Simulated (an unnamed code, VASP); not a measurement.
**InS in VASP and in the unnamed code**

The input INCAR:

```
SYSTEM = InS
ALGO = Normal
DIPOL = 0.5 0.5 0.328
EDIFF = 1E-6
ENCUT = 520
GGA = PE
IDIPOL = 3
ISIF = 2
ISMEAR = 0
LASPH = .TRUE.
LCHARG = .FALSE.
LDIPOL = .TRUE.
LREAL = .FALSE.
LWAVE = .FALSE.
NBANDS = 27
NELM = 100
PREC = Accurate
SIGMA = 0.01
```

KPOINTS

```
k-points
0
G
  6 6 1
  0 0 0
```

The input POSCAR:

```
InS
1.0
    3.8818194894      0.0000000000      0.0000000000
   -1.9409097447      3.3617542907      0.0000000000
    0.0000000000      0.0000000000     33.5086399960
In S
2 2
Direct
    0.3333333333      0.6666666667      0.3700526541
    0.3333333333      0.6666666667      0.2864944335
    0.6666666667      0.3333333333      0.4049036390
    0.6666666667      0.3333333333      0.2516434486
```

Input for the unnamed code:

```yaml
crystal:
  lattice:
    - [3.8818194894, 0.0, 0.0]
    - [-1.9409097447, 3.3617542907, 0.0]
    - [0.0, 0.0, 33.508639996]
  atoms:
    - { symbol: In, position: [0.3333333333, 0.6666666667, 0.3700526541] }
    - { symbol: In, position: [0.3333333333, 0.6666666667, 0.2864944335] }
    - { symbol: S, position: [0.6666666667, 0.3333333333, 0.404903639] }
    - { symbol: S, position: [0.6666666667, 0.3333333333, 0.2516434486] }
  periodic: [true, true, false]
kpoints:
  mp_grid: { grid: [6, 6, 1] }
hamiltonian:
  xc: pbe
scf:
  occupations: { method: fixed }
output:
  optics:
    e_range: [0, 14]
    de: 0.05
    sigma: 0.1
    bands: { spectra_wanted_up_to: 14 }
  write_density: true
  write_potential: true
  elf: true
  volumetric_format: npy
```

Alike in both runs: task single point; functional PBE; k mesh 6 × 6 × 1; no spin polarisation.

|  | VASP | unnamed code |
| --- | --- | --- |
| version | VASP 6.6.1 | unnamed code |
| potentials or method | VASP PAW PBE potentials, release 64 (In_d, S) | plane waves, PAW |
| plane-wave cutoff (eV) | 520 | 420 |
| occupations | gaussian, width 0.01 eV | fixed |
| valence electrons in the cell | 38 | 38 |

|  | VASP | unnamed code | unnamed code less VASP |
| --- | --- | --- | --- |
| gap on the k mesh at the Fermi level (eV) | 1.79 | 1.78 | -0.011 |

The unnamed code warned: «xc_potential_rough_in_thin_density».

Caveats: spin-orbit coupling is left out, which moves the levels of the heavy elements.

Cost of the runs:

- unnamed code: 17 s of wall time on 4 threads of an Intel Xeon Platinum 8488C (Sapphire Rapids), started by `dft run input.yaml --threads 4 --pin off --max-ram 5529MiB --backend cpu --events-out ev --progress --plain --runs-dir out`.

Each run was timed once on a shared host, so it is rough. A run may also have computed things that aren't shown. The unnamed code was a development build. These times show the scale of the cost.
